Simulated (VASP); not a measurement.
All values below come from PBEsol GGA, VASP's PBE PAW potentials (set 64) (plane waves; VASP).

Input for VASP

POSCAR:
```
AlB2
2.9999790
  0.4999999916  -0.8660252356   0.0000000000
  0.4999999916   0.8660252356   0.0000000000
  0.0000000000   0.0000000000   1.0891855822
Al B
1 2
Cart
  0.4999999916  -0.8660252356   0.0000000000
  0.4999999916   0.2886756559   0.5445927911
  0.4999999916  -0.2886756559   0.5445927911
```

### KPOINTS
```
k-points along high-symmetry lines
10
Line-mode
Reciprocal
  0.000000   0.000000   0.000000 ! GAMMA
  0.000000   0.500000   0.000000 ! M

  0.000000   0.500000   0.000000 ! M
 -0.333333   0.666667   0.000000 ! K

 -0.333333   0.666667   0.000000 ! K
  0.000000   0.000000   0.000000 ! GAMMA

  0.000000   0.000000   0.000000 ! GAMMA
  0.000000   0.000000   0.500000 ! A

  0.000000   0.000000   0.500000 ! A
  0.000000   0.500000   0.500000 ! L

  0.000000   0.500000   0.500000 ! L
 -0.333333   0.666667   0.500000 ! H

 -0.333333   0.666667   0.500000 ! H
  0.000000   0.000000   0.500000 ! A

  0.000000   0.500000   0.500000 ! L
  0.000000   0.500000   0.000000 ! M

 -0.333333   0.666667   0.500000 ! H
 -0.333333   0.666667   0.000000 ! K
```

**INCAR**
```
LCHARG  =  F
PREC  =  Accurate
SIGMA  =  0.05
NELM  =  100   ! most electronic steps
ALGO  =  Normal
EDIFF  =  1E-7
SYSTEM  =  AlB2
ENCUT  =  520
ISMEAR  =  0   ! Gaussian
GGA  =  PS   ! PBEsol
LASPH  =  T   ! aspherical one-centre terms
ICHARG  =  11   ! fixed density
LREAL  =  F
LWAVE  =  F
LORBIT  =  11   ! lm-projected
```

POTCAR, in this order: Al B (PBE.64 set). Program: vasp_std. Read from the step before: CHGCAR.

What VASP printed:

File OUTCAR:
```
 ion  position               nearest neighbor table
   1  0.000  0.000  0.000-   2 2.38   3 2.38   2 2.38   3 2.38   3 2.38   3 2.38   2 2.38   2 2.38
                             3 2.38   3 2.38   2 2.38   2 2.38
   2  0.333  0.667  0.500-   3 1.73   3 1.73   3 1.73   1 2.38   1 2.38   1 2.38   1 2.38   1 2.38
                             1 2.38
   3  0.667  0.333  0.500-   2 1.73   2 1.73   2 1.73   1 2.38   1 2.38   1 2.38   1 2.38   1 2.38
                             1 2.38
  LATTYP: Found a hexagonal cell.
 ALAT       =     2.9999785503
 C/A-ratio  =     1.0891857455
 Subroutine PRICEL returns:
 Original cell was already a primitive cell.
 Subroutine GETGRP returns: Found 24 space group operations
The static configuration has the point symmetry D_6h.
The dynamic configuration has the point symmetry D_6h.
 Subroutine INISYM returns: Found 24 space group operations
   k-points           NKPTS =     90   k-points in BZ     NKDIM =     90   number of bands    NBANDS=      8
   number of dos      NEDOS =    301   number of ions     NIONS =      3
   total plane-waves  NPLWV =  13824
   dimension x,y,z NGX =    24 NGY =   24 NGZ =   24
   dimension x,y,z NGXF=    48 NGYF=   48 NGZF=   48
   ions per type =               1   2
   PREC   = accura    normal or accurate (medium, high low for compatibility)
   ISTART =      0    job   : 0-new  1-cont  2-samecut
   ICHARG =     11    charge: 1-file 2-atom 10-const
...
```

File OSZICAR:
```
       N       E                     dE             d eps       ncg     rms          rms(c)
DAV:   1     0.594865279076E+01    0.59487E+01   -0.37768E+03  1456   0.862E+02
DAV:   2    -0.168563552848E+02   -0.22805E+02   -0.21661E+02  2008   0.115E+02
DAV:   3    -0.172066149936E+02   -0.35026E+00   -0.34098E+00  2000   0.164E+01
DAV:   4    -0.172074689441E+02   -0.85395E-03   -0.85386E-03  2104   0.749E-01
DAV:   5    -0.172074713418E+02   -0.23977E-05   -0.23973E-05  1968   0.313E-02
DAV:   6    -0.172074713651E+02   -0.23254E-07   -0.23627E-07  2192   0.247E-03
   1 F= -.17207471E+02 E0= -.17206909E+02  d E =-.112461E-02
```

**OUTCAR**
```
 val. band max:        9.5665643137   @ k =   0.0000   0.1111   0.0000

 cond. band min:       9.5971356949   @ k =  -0.2593   0.5185   0.5000



 k-point     1 :       0.0000    0.0000    0.0000
  band No.  band energies     occupation
      1      -5.7594      2.00000
      2       4.8398      2.00000
      3       8.4712      2.00000
      4       8.4713      2.00000
      5       9.3727      2.00000
      6      13.4375      0.00000
      7      13.4375      0.00000
      8      17.0546      0.00000

 k-point     2 :       0.0000    0.0556    0.0000
  band No.  band energies     occupation
      1      -5.7014      2.00000
      2       4.8990      2.00000
      3       8.1262      2.00000
      4       8.2855      2.00000
      5       9.4187      2.00000
      6      13.4020      0.00000
      7      13.7359      0.00000
      8      17.1514      0.00000

 k-point     3 :       0.0000    0.1111    0.0000
  band No.  band energies     occupation
      1      -5.5278      2.00000
      2       5.0762      2.00000
      3       7.2360      2.00000
      4       7.8345      2.00000
      5       9.5666      1.34348
      6      13.2526      0.00000
      7      14.5215      0.00000
      8      17.3976      0.00000

 k-point     4 :       0.0000    0.1667    0.0000
  band No.  band energies     occupation
      1      -5.2390      2.00000
      2       5.3703      2.00000
      3       6.0592      2.00000
      4       7.2891      2.00000
      5       9.8154      0.00000
      6      12.9923      0.00000
      7      15.6120      0.00000
      8      17.5500      0.00000

 k-point     5 :       0.0000    0.2222    0.0000
  band No.  band energies     occupation
      1      -4.8360      2.00000
      2       4.7725      2.00000
      3       5.7789      2.00000
      4       6.7553      2.00000
      5      10.1554      0.00000
      6      12.6948      0.00000
      7      16.3186      0.00000
      8      16.8738      0.00000
...
```

The density is held fixed in this step, so its total energy and stress have no physical meaning.

The compound is AlB2 in the AlB2 type structure. It was relaxed first. The electron count is odd and the run is not spin-polarised, which forces a metal.
